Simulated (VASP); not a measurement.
# RhSe (F-43m) in VASP: further runs

RhSe is run at these levels: PBEsol; tasks: single point.

All numbers are computed with VASP 6.6.1; they aren't measurements. Logs are shortened: lines on timing, memory, paths and dates and some standing lists are left out, and cuts for length are marked.

### Step 1. The cell of the first run

Symmetry: F-43m, No. 216, cubic system. Conventional cell: a = 5.402 Å, b = 5.402 Å, c = 5.402 Å, α = 90.00°, β = 90.00°, γ = 90.00°. Within 3.1 Å of Rh (site symmetry -43m) lie 4 Se at 2.34 Å. Within 3.1 Å of Se (site symmetry -43m) lie 4 Rh at 2.34 Å.

### Step 2. Single point, PBEsol (19.70 Å³/atom)

The input, INCAR:

```
SYSTEM = RhSe
PREC = Accurate ; ENCUT = 520
EDIFF = 1E-6 ; ISMEAR = 0
SIGMA = 0.05 ; LREAL = .False.
LASPH = .True. ; NELM = 100
ALGO = Normal ; ISIF = 2
LWAVE = .False. ; LCHARG = .False.
GGA = PS ; NBANDS = 18
```

The input, KPOINTS:

```
regular mesh
0
Gamma
  10 10 10
  0 0 0
```

The input, POSCAR:

```
RhSe
1.0
    0.0000000000      2.7009282156      2.7009282156
    2.7009282156      0.0000000000      2.7009282156
    2.7009282156      2.7009282156      0.0000000000
Rh Se
1 1
Direct
    0.0000000000      0.0000000000      0.0000000000
    0.2500000000      0.2500000000      0.2500000000
```

Potentials or basis: VASP PAW PBE potentials, release 64 (Rh_pv, Se).

Started as:

```console
> cat potpaw_PBE.64/Rh_pv/POTCAR potpaw_PBE.64/Se/POTCAR > POTCAR
> mpirun -np 1 vasp_std > vasp.out
```

OUTCAR:

```text
SYSTEM = RhSe
   PREC = Accurate
   ENCUT = 520
   EDIFF = 1E-6
   ISMEAR = 0
   LREAL = .False.
   LASPH = .True.
   NELM = 100
   ISIF = 2
   GGA = PS

 ion  position               nearest neighbor table
   1  0.000  0.000  0.000-   2 2.34   2 2.34   2 2.34   2 2.34
   2  0.250  0.250  0.250-   1 2.34   1 2.34   1 2.34   1 2.34

  LATTYP: Found a face centered cubic cell.
 ALAT       =     5.4018564312

  Lattice vectors:

 A1 = (   0.0000000000,   2.7009282156,   2.7009282156)
 A2 = (   2.7009282156,   0.0000000000,   2.7009282156)
 A3 = (   2.7009282156,   2.7009282156,   0.0000000000)

Analysis of symmetry for initial positions (statically):
=====================================================================
 Subroutine PRICEL returns:
 Original cell was already a primitive cell.

 Routine SETGRP: Setting up the symmetry group for a
 face centered cubic supercell.

 Subroutine GETGRP returns: Found 24 space group operations
 (whereof 24 operations were pure point group operations)
 out of a pool of 48 trial point group operations.

The static configuration has the point symmetry T_d .

Analysis of symmetry for dynamics (positions and initial velocities):
=====================================================================
 Subroutine PRICEL returns:
 Original cell was already a primitive cell.

 Routine SETGRP: Setting up the symmetry group for a
 face centered cubic supercell.

 Subroutine GETGRP returns: Found 24 space group operations
 (whereof 24 operations were pure point group operations)
 out of a pool of 48 trial point group operations.

The dynamic configuration has the point symmetry T_d .

 Subroutine INISYM returns: Found 24 space group operations
 (whereof 24 operations are pure point group operations),
 and found     1 'primitive' translations

----------------------------------------------------------------------------------------

                                     Primitive cell

  volume of cell :      39.4066

  direct lattice vectors                    reciprocal lattice vectors
     0.000000000  2.700928216  2.700928216    -0.185121543  0.185121543  0.185121543
     2.700928216  0.000000000  2.700928216     0.185121543 -0.185121543  0.185121543
     2.700928216  2.700928216  0.000000000     0.185121543  0.185121543 -0.185121543

  length of vectors
     3.819689313  3.819689313  3.819689313     0.320639919  0.320639919  0.320639919

  position of ions in fractional coordinates (direct lattice)
     0.000000000  0.000000000  0.000000000
     0.250000000  0.250000000  0.250000000

  ion indices of the primitive-cell ions
   primitive index   ion index
                 1           1
                 2           2

----------------------------------------------------------------------------------------

 KPOINTS: regular mesh

Automatic generation of k-mesh.
 Grid dimensions read from file:
 generate k-points for:   10   10   10

 Generating k-lattice:

  Cartesian coordinates                     Fractional coordinates (reciprocal lattice)
    -0.018512154  0.018512154  0.018512154     0.100000000  0.000000000  0.000000000
     0.018512154 -0.018512154  0.018512154     0.000000000  0.100000000  0.000000000
     0.018512154  0.018512154 -0.018512154     0.000000000  0.000000000  0.100000000

  Length of vectors
     0.032063992  0.032063992  0.032063992

  Shift w.r.t. Gamma in fractional coordinates (k-lattice)
     0.000000000  0.000000000  0.000000000

 Subroutine IBZKPT returns following result:
 ===========================================

 Found     47 irreducible k-points:

 Following reciprocal coordinates:
            Coordinates               Weight
  0.000000  0.000000  0.000000      1.000000
  0.100000  0.000000  0.000000      8.000000
  0.200000  0.000000  0.000000      8.000000
  0.300000  0.000000  0.000000      8.000000
  0.400000  0.000000  0.000000      8.000000
  0.500000  0.000000  0.000000      4.000000
[... 16 lines left out ...]
  0.300000  0.300000  0.000000      6.000000
  0.400000  0.300000  0.000000     24.000000
 [... further k-points ...]
   k-points           NKPTS =     47   k-points in BZ     NKDIM =     47   number of bands    NBANDS=     18
   number of dos      NEDOS =    301   number of ions     NIONS =      2
   total plane-waves  NPLWV =  21952
   dimension x,y,z NGX =    28 NGY =   28 NGZ =   28
   dimension x,y,z NGXF=    56 NGYF=   56 NGZF=   56
   ions per type =               1   1
   NGX,Y,Z   is equivalent  to a cutoff of  12.19, 12.19, 12.19 a.u.
   NGXF,Y,Z  is equivalent  to a cutoff of  24.37, 24.37, 24.37 a.u.
 SYSTEM =  RhSe
   PREC   = accura    normal or accurate (medium, high low for compatibility)
   ISTART =      0    job   : 0-new  1-cont  2-samecut
   ICHARG =      2    charge: 1-file 2-atom 10-const
   ISPIN  =      1    spin polarized calculation?
   LNONCOLLINEAR =      F non collinear calculations
   LSORBIT =      F    spin-orbit coupling
   LASPH  =      T    aspherical Exc in radial PAW
   ENCUT  =  520.0 eV  38.22 Ry    6.18 a.u.   7.10  7.10  7.10*2*pi/ulx,y,z
   NELM   =    100;   NELMIN=  2; NELMDL= -5     # of ELM steps
   EDIFF  = 0.1E-05   stopping-criterion for ELM
   LREAL  =      F    real-space projection
   EDIFFG = 0.1E-04   stopping-criterion for IOM
   NSW    =      0    number of steps for IOM
   IBRION =     -1    ionic relax: 0-MD 1-quasi-New 2-CG
   NFREE  =      0    steps in history (QN), initial steepest desc. (CG)
   ISIF   =      2    stress and relaxation
   ISYM   =      2    0-nonsym 1-usesym 2-fastsym
   POTIM  = 0.5000    time-step for ionic-motion
   TEBEG  =    0.0;   TEEND  =   0.0 temperature during run
   PSTRESS=    0.0 pullay stress
   NELECT =      21.0000    total number of electrons
   NUPDOWN=      -1.0000    fix difference up-down
   EMIN   =  10.00;   EMAX   =-10.00  energy-range for DOS
   EFERMI =   0.00;   METHOD = LEGACY
   ISMEAR =     0;   SIGMA  =   0.05  broadening in eV -4-tet -1-fermi 0-gaus
   EFERMI_NEDOS =   21; number of points for ismear=-14 and -15
   IALGO  =     38    algorithm
   IMIX   =      4    mixing-type and parameters
     AMIX     =   0.40;   BMIX     =  1.00
     AMIX_MAG =   1.60;   BMIX_MAG =  1.00
  volume/ion in A,a.u.               =      19.70       132.96
  Fermi-wavevector in a.u.,A,eV,Ry     =   1.327267  2.508171 23.968528  1.761637
  Thomas-Fermi vector in A             =   2.456592
   LORBIT       =      0    0 simple, 1 ext, 2 COOP (PROOUT), +10 PAW based schemes
   GGA     = PS    functional components
   LHFCALC =     F    Hartree Fock is set to
   AEXX    =    0.0000 exact exchange contribution
   IVDW    =     0    specifies the selected vdW correction
   LEPSILON=     F    determine dielectric tensor
   LRPA    =     F    only Hartree local field effects (RPA)
 non-spin polarized calculation
 Gauss-broadening in eV      SIGMA  =   0.05
  energy-cutoff  :      520.00
  volume of cell :       39.41
 maximum number of plane-waves:      1073
   NGX = 15   NGY = 15   NGZ = 15

 number of electron      20.9999995 magnetization

 Free energy of the ion-electron system (eV)
  ---------------------------------------------------
  ext. energy  EPLUGINS =         0.00000000
  ---------------------------------------------------
  free energy    TOTEN  =       -12.08808638 eV

  energy without entropy =      -12.08632856  energy(sigma->0) =      -12.08720747

 E-fermi :   6.5414     XC(G=0): -11.0152

 val. band max:        6.5022090428   @ k =  -0.4000   0.4000   0.1000
 cond. band min:       6.5575822561   @ k =   0.5000   0.4000   0.1000
 fundamental gap:      0.0553732133
 Fermi energy:         6.5414202439

 k-point     1 :       0.0000    0.0000    0.0000
  band No.  band energies     occupation
      1     -39.9931      2.00000
      2     -39.9931      2.00000
      3     -39.9931      2.00000
      4      -8.6362      2.00000
      5       0.8819      2.00000
      6       0.8819      2.00000
[... 10 lines left out ...]
     17      19.3482      0.00000
     18      20.3756      0.00000

 k-point     2 :       0.1000    0.0000    0.0000
  band No.  band energies     occupation
      1     -39.9951      2.00000
      2     -39.9935      2.00000
      3     -39.9935      2.00000
      4      -8.5635      2.00000
      5       0.7891      2.00000
      6       0.9270      2.00000
[... 10 lines left out ...]
     17      19.2936      0.00000
     18      19.3196      0.00000

 k-point     3 :       0.2000    0.0000    0.0000
  band No.  band energies     occupation
      1     -40.0004      2.00000
      2     -39.9943      2.00000
      3     -39.9943      2.00000
      4      -8.3677      2.00000
      5       0.5920      2.00000
      6       1.0398      2.00000
[... 10 lines left out ...]
     17      18.7770      0.00000
     18      18.7770      0.00000

 k-point     4 :       0.3000    0.0000    0.0000
  band No.  band energies     occupation
      1     -40.0068      2.00000
      2     -39.9953      2.00000
      3     -39.9953      2.00000
      4      -8.1143      2.00000
      5       0.4395      2.00000
      6       1.1639      2.00000
[... 10 lines left out ...]
     17      19.0350      0.00000
     18      19.0659      0.00000

 k-point     5 :       0.4000    0.0000    0.0000
  band No.  band energies     occupation
      1     -40.0121      2.00000
      2     -39.9962      2.00000
      3     -39.9962      2.00000
      4      -7.8994      2.00000
      5       0.4041      2.00000
      6       1.2465      2.00000
[... 10 lines left out ...]
     17      19.1644      0.00000
     18      20.0649      0.00000

 k-point     6 :       0.5000    0.0000    0.0000
  band No.  band energies     occupation
      1     -40.0141      2.00000
      2     -39.9965      2.00000
      3     -39.9965      2.00000
      4      -7.8148      2.00000
      5       0.4189      2.00000
      6       1.2729      2.00000
[... 307 lines left out ...]
 k-point    21 :      -0.3000    0.2000    0.0000
  band No.  band energies     occupation
      1     -40.0097      2.00000
      2     -40.0008      2.00000
      3     -39.9965      2.00000
      4      -7.8261      2.00000
      5       0.6193      2.00000
      6       1.0634      2.00000
[... 10 lines left out ...]
     17      18.7519      0.00000
     18      20.1577      0.00000

 k-point    22 :      -0.2000    0.2000    0.0000
  band No.  band energies     occupation
      1     -40.0063      2.00000
      2     -39.9989      2.00000
      3     -39.9953      2.00000
      4      -8.0282      2.00000
      5       0.4983      2.00000
      6       1.1164      2.00000
[... 10 lines left out ...]
     17      17.9612      0.00000
     18      20.7391      0.00000

 k-point    23 :       0.3000    0.3000    0.0000
  band No.  band energies     occupation
      1     -40.0069      2.00000
      2     -39.9983      2.00000
      3     -39.9983      2.00000
      4      -7.9403      2.00000
      5       0.0974      2.00000
      6       1.5340      2.00000
[... 10 lines left out ...]
     17      16.9491      0.00000
     18      19.5480      0.00000

 k-point    24 :       0.4000    0.3000    0.0000
  band No.  band energies     occupation
      1     -40.0100      2.00000
      2     -39.9997      2.00000
      3     -39.9992      2.00000
      4      -7.7709      2.00000
      5       0.0576      2.00000
      6       1.6699      2.00000
[... 10 lines left out ...]
     17      18.4154      0.00000
     18      19.8905      0.00000

 [... further k-points ...]
[... 5 lines left out ...]
  --------------------------------------------------------------------------------------
  -------------------------------------------------------------------------------------
  Total        1.3715418      1.3715418      1.3715418      0.0000000     -0.0000000      0.0000000
  in kB       55.7635627     55.7635627     55.7635627      0.0000000     -0.0000000      0.0000000
  external PRESSURE =      55.7635627 kB  Pullay stress =       0.0000000 kB

 VOLUME and BASIS-vectors are now :
 -----------------------------------------------------------------------------
  energy-cutoff  :      520.00
  volume of cell :       39.41
      direct lattice vectors                 reciprocal lattice vectors
     0.000000000  2.700928216  2.700928216    -0.185121543  0.185121543  0.185121543
     2.700928216  0.000000000  2.700928216     0.185121543 -0.185121543  0.185121543
     2.700928216  2.700928216  0.000000000     0.185121543  0.185121543 -0.185121543

 POSITION                                       TOTAL-FORCE (eV/Angst)
 -----------------------------------------------------------------------------------
      0.00000      0.00000      0.00000        -0.000000     -0.000000     -0.000000
      1.35046      1.35046      1.35046         0.000000      0.000000      0.000000
 -----------------------------------------------------------------------------------
    total drift:                               -0.000000     -0.000000     -0.000000

  FREE ENERGIE OF THE ION-ELECTRON SYSTEM (eV)
  ---------------------------------------------------
  free  energy   TOTEN  =       -12.0880863807 eV

  energy  without entropy=      -12.0863285583  energy(sigma->0) =      -12.08720747
```

It took 22 s on 1 thread of Intel Xeon Platinum 8375C at 2.90GHz (Ice Lake), shared host; peak memory 0.17 GiB.

Results:

- Free energy: -12.0881 eV
- Pressure: 5.6 GPa
- Band gap on the k mesh: zero (an odd number of electrons rules out a gap without spin polarisation)

Caveat: the cell stands under pressure; the PAW data sets were made with another functional, which shifts forces and pressure a little.

### Step 3. Single point, PBEsol (20.11 Å³/atom)

This run uses another cell than the first one, of 20.11 Å³/atom.

The input, INCAR:

```
PREC = Accurate ; ENCUT = 520
EDIFF = 1E-7 ; ISMEAR = 0
SIGMA = 0.05 ; LREAL = False
LASPH = True ; NELM = 60
ALGO = Normal ; ISIF = 2
LWAVE = False ; LCHARG = False
GGA = PS ; NBANDS = 18
```

The input, KPOINTS:

```
regular mesh
0
Gamma
  10 10 10
```

The input, POSCAR:

```
RhSe
1.0
    0.0000000000      2.7195558954      2.7195558954
    2.7195558954      0.0000000000      2.7195558954
    2.7195558954      2.7195558954      0.0000000000
Rh Se
1 1
Direct
    0.0000000000      0.0000000000      0.0000000000
    0.2500000000      0.2500000000      0.2500000000
```

Potentials or basis: VASP PAW PBE potentials, release 64 (Rh_pv, Se).

Started as:

```console
> cat potpaw_PBE.64/Rh_pv/POTCAR potpaw_PBE.64/Se/POTCAR > POTCAR
> mpirun -np 1 vasp_std > vasp.out
```

Wall time 32 s (1 thread of Intel Xeon Platinum 8375C at 2.90GHz (Ice Lake), shared host); peak memory 0.19 GiB.

Results (log left out):

```yaml
Free_energy: -12.1094 eV
Pressure: 2.7 GPa
Band_gap_on_the_k_mesh: zero (an odd number of electrons rules out a gap without spin polarisation)
```

Levels at points of the mesh, in eV from the Fermi level:
| k point | band 8 | band 9 | band 10 | band 11 | band 12 | band 13 |
| --- | --- | --- | --- | --- | --- | --- |
| (0.00, 0.00, 0.00) | -2.43 | -2.43 | 2.03 | 3.00 | 3.00 | 3.00 |
| (0.50, 0.00, 0.00) | -2.23 | -2.23 | -1.92 | 1.15 | 1.15 | 4.14 |
| (0.50, 0.50, 0.00) | -2.69 | -1.95 | -1.51 | -0.98 | -0.98 | 4.91 |

Caveat: the PAW data sets were made with another functional, which shifts forces and pressure a little.

### Step 4. Single point, PBEsol (20.93 Å³/atom)

This run uses another cell than the first one, of 20.93 Å³/atom.

The input, INCAR:

```
PREC = Accurate
ENCUT = 520
EDIFF = 1E-7
ISMEAR = 0
SIGMA = 0.05
LREAL = False
LASPH = True
NELM = 60
ALGO = Normal
ISIF = 2
LWAVE = False
LCHARG = True
GGA = PS
LELF = True
LVHAR = True
NBANDS = 18
```

KPOINTS is that of step 3.

The input, POSCAR:

```
RhSe
1.0
    0.0000000000      2.7560643578      2.7560643578
    2.7560643578      0.0000000000      2.7560643578
    2.7560643578      2.7560643578      0.0000000000
Rh Se
1 1
Direct
    0.0000000000      0.0000000000      0.0000000000
    0.2500000000      0.2500000000      0.2500000000
```

Started as:

```console
> cat potpaw_PBE.64/Rh_pv/POTCAR potpaw_PBE.64/Se/POTCAR > POTCAR
> mpirun -np 1 vasp_std > vasp.out
```

Wall time 32 s (1 thread of Intel Xeon Platinum 8375C at 2.90GHz (Ice Lake), shared host); peak memory 0.19 GiB.

It converged, with:

- Free energy: -12.1117 eV
- Pressure: -2.1 GPa
- Band gap on the k mesh: zero (an odd number of electrons rules out a gap without spin polarisation)

Levels at points of the mesh, in eV from the Fermi level:
```tsv
k point	band 6	band 7	band 8	band 9	band 10	band 11	band 12	band 13	band 14	band 15
(0.00, 0.00, 0.00)	-5.29	-5.29	-2.28	-2.28	1.93	2.83	2.83	2.83	7.40	7.40
(0.50, 0.00, 0.00)	-4.92	-4.92	-2.10	-2.10	-1.82	1.10	1.10	4.06	8.30	8.30
(0.50, 0.50, 0.00)	-4.17	-4.17	-2.51	-1.83	-1.44	-0.91	-0.91	4.78	6.21	11.24
```

Caveat: the PAW data sets were made with another functional, which shifts forces and pressure a little.

### Step 5. The runs side by side

| cell | gap on the mesh (eV) | pressure (GPa) |
| --- | --- | --- |
| a = 3.820 Å, angles 60.0°, 2 atoms | none | 5.6 |
| a = 3.846 Å, angles 60.0°, 2 atoms | none | 2.7 |
| a = 3.898 Å, angles 60.0°, 2 atoms | none | -2.1 |

Alike in all rows: task single point; level PBEsol; potentials or basis VASP PAW PBE potentials, release 64 (Rh_pv, Se); no spin polarisation; k mesh 10 × 10 × 10; cutoff (eV) 520; smearing gaussian 0.05 eV.

Caveats: the PAW data sets were made with another functional, which shifts forces and pressure a little; the cell stands under pressure (at least some runs).

Absolute energies hang on the potentials; compare differences alone.
